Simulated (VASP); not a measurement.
A convergence study with VASP on CaF$_{2}$ (fluorite): one setting is varied, all else stays as given below, so the limit is that of these other settings. The cell's lengths are 1 % over those of the tabulated start and one atom is moved, so it is off equilibrium.

```yaml
crystal:
  lattice:
    - [0.00000, 2.75730, 2.75730]
    - [2.75730, 0.00000, 2.75730]
    - [2.75730, 2.75730, 0.00000]
  atoms:
    - { symbol: Ca, position: [0.00000, 0.00000, 0.00000] }
    - { symbol: F, position: [0.25000, 0.25000, 0.25000] }
    - { symbol: F, position: [0.73901, 0.76099, 0.76099] }
```

These are PBEsol GGA, VASP's PBE PAW potentials (set 64) (plane waves; VASP 6.6.1) values and carry that method's errors. The tightest run used: 1000 eV cut-off, 8×8×8 Γ-centred mesh, Gaussian smearing of 0.050 eV, potentials Ca_sv F.

Gaps are read on the run's mesh, which can miss a band edge.

Question: The settings run are ENCUT = 250; ENCUT = 300; ENCUT = 350; ENCUT = 400; ENCUT = 450; ENCUT = 500; ENCUT = 550; ENCUT = 600; ENCUT = 650; ENCUT = 700; ENCUT = 750; ENCUT = 800; ENCUT = 850; ENCUT = 1000. From which on does the stress (every component) stay within 0.5 GPa of the tightest run?

Answer: From ENCUT = 500 on: it is off by 0.50 there and by no more than 0.5 in any finer run, while ENCUT = 450 is off by 2.44.
```csv
setting,E (eV/atom),pressure (GPa),largest force (eV/Å),gap on the mesh (eV),plane waves,difference judged (GPa)
ENCUT = 250,-6.1700,-136.02,0.308,7.381,388,132.61
ENCUT = 300,-6.0591,-64.59,0.184,6.980,531,61.19
ENCUT = 350,-5.9883,-28.50,0.246,7.006,636,25.09
ENCUT = 400,-5.9699,-12.13,0.247,6.949,778,8.73
ENCUT = 450,-5.9595,-5.86,0.239,6.928,934,2.44
ENCUT = 500,-5.9576,-3.91,0.239,6.921,1090,0.50
ENCUT = 550,-5.9581,-3.63,0.239,6.920,1249,0.22
ENCUT = 600,-5.9592,-3.75,0.239,6.922,1424,0.34
ENCUT = 650,-5.9598,-3.83,0.238,6.924,1604,0.41
ENCUT = 700,-5.9604,-3.79,0.238,6.925,1807,0.37
ENCUT = 750,-5.9605,-3.67,0.238,6.925,1972,0.26
ENCUT = 800,-5.9606,-3.55,0.238,6.926,2180,0.13
ENCUT = 850,-5.9605,-3.46,0.239,6.926,2397,0.05
ENCUT = 1000,-5.9604,-3.42,0.238,6.925,3032,0.00
```

The compound is CaF2 in the fluorite structure. The cell was not relaxed at this level, atoms are displaced from their ideal sites.
